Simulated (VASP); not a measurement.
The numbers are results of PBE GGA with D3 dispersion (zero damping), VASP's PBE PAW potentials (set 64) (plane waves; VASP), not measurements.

The input files of a VASP run:

INCAR:
```
ALGO=Normal
EDIFF=1E-7
ENCUT=520
GGA=PE
ISIF=2
ISMEAR=-5
IVDW=11
LASPH=.True.
LCHARG=.True.
LEFG=.True.
LORBIT=11
LREAL=.False.
LWAVE=.False.
NEDOS=601
NELM=100
PREC=Accurate
SYSTEM=K2S
```

**POSCAR**
```
K2S
1
    0.0000000000     3.6982576693     3.6982576693
    3.6982576693     0.0000000000     3.6982576693
    3.6982576693     3.6982576693    -0.0000000000
K S
2 1
Direct
  0.2500000000   0.2500000000   0.2500000000
  0.7500000000   0.7500000000   0.7500000000
  0.0000000000   0.0000000000   1.0000000000
```

KPOINTS:
```
Automatic
0
gamma
  6 6 6
```

POTCAR, in this order: K_sv S (PBE.64 set). Program: vasp_std.

The run wrote:

**OSZICAR**
```
       N       E                     dE             d eps       ncg     rms          rms(c)
DAV:   1     0.156050344588E+03    0.15605E+03   -0.11152E+04   512   0.130E+03
DAV:   2     0.119924820760E+01   -0.15485E+03   -0.15342E+03   568   0.344E+02
DAV:   3    -0.105739035113E+02   -0.11773E+02   -0.11752E+02   952   0.752E+01
DAV:   4    -0.108437097299E+02   -0.26981E+00   -0.26970E+00   720   0.106E+01
DAV:   5    -0.108580452805E+02   -0.14336E-01   -0.14335E-01   872   0.143E+00    0.529E+00
DAV:   6    -0.947766356548E+01    0.13804E+01   -0.41762E+00   608   0.873E+00    0.467E+00
DAV:   7    -0.939788729036E+01    0.79776E-01   -0.11357E+00   648   0.394E+00    0.370E+00
DAV:   8    -0.941567233397E+01   -0.17785E-01   -0.23876E-01   536   0.215E+00    0.530E-01
DAV:   9    -0.940984606638E+01    0.58263E-02   -0.70305E-02   648   0.937E-01    0.492E-01
DAV:  10    -0.941498129403E+01   -0.51352E-02   -0.79283E-03   512   0.417E-01    0.117E-01
DAV:  11    -0.941530679728E+01   -0.32550E-03   -0.23364E-03   664   0.179E-01    0.406E-02
DAV:  12    -0.941555728456E+01   -0.25049E-03   -0.10003E-03   512   0.119E-01    0.593E-02
DAV:  13    -0.941554589284E+01    0.11392E-04   -0.93234E-05   792   0.333E-02    0.247E-02
DAV:  14    -0.941554405173E+01    0.18411E-05   -0.19488E-05   568   0.143E-02    0.288E-03
DAV:  15    -0.941554403827E+01    0.13462E-07   -0.58257E-07   696   0.438E-03
   1 F= -.99522713E+01 E0= -.99522713E+01  d E =0.000000E+00
```

### OUTCAR
```
------------------------ aborting loop because EDIFF is reached ----------------------------------------
 Edisp (eV)   -0.53673
  FORCE on cell =-STRESS in cart. coord.  units (eV):
  Direction    XX          YY          ZZ          XY          YZ          ZX
  --------------------------------------------------------------------------------------
  Total      -0.04926    -0.04926    -0.04926     0.00000    -0.00000    -0.00000
  in kB      -0.78013    -0.78013    -0.78013     0.00000    -0.00000    -0.00000
  external pressure =       -0.78 kB  Pullay stress =        0.00 kB
  volume of cell :      101.16
      direct lattice vectors                 reciprocal lattice vectors
     0.000000000  3.698257669  3.698257669    -0.135198800  0.135198800  0.135198800
     3.698257669  0.000000000  3.698257669     0.135198800 -0.135198800  0.135198800
     3.698257669  3.698257669  0.000000000     0.135198800  0.135198800 -0.135198800
  FREE ENERGIE OF THE ION-ELECTRON SYSTEM (eV)
  ---------------------------------------------------
  free  energy   TOTEN  =        -9.9522713135 eV

  energy  without entropy=       -9.9522713135  energy(sigma->0) =       -9.95227131

 total charge

# of ion       s       p       d       tot
------------------------------------------
    1        1.966   5.578   0.035   7.579
    2        1.966   5.578   0.035   7.579
    3        1.315   2.400   0.000   3.715
--------------------------------------------------
tot          5.247  13.556   0.071  18.874

 Electric field gradients after diagonalization (V/A^2)
 (convention: |V_zz| > |V_xx| > |V_yy|)
----------------------------------------------------------------------
 ion       V_xx      V_yy      V_zz     asymmetry (V_yy - V_xx)/ V_zz
----------------------------------------------------------------------
   1      -0.000    -0.000     0.001       0.000
   2      -0.000    -0.000     0.001       0.000
   3       0.000     0.000    -0.001       0.000
```
(Selected blocks of OUTCAR.)

The compound is K2S in the antifluorite structure. It was relaxed first.
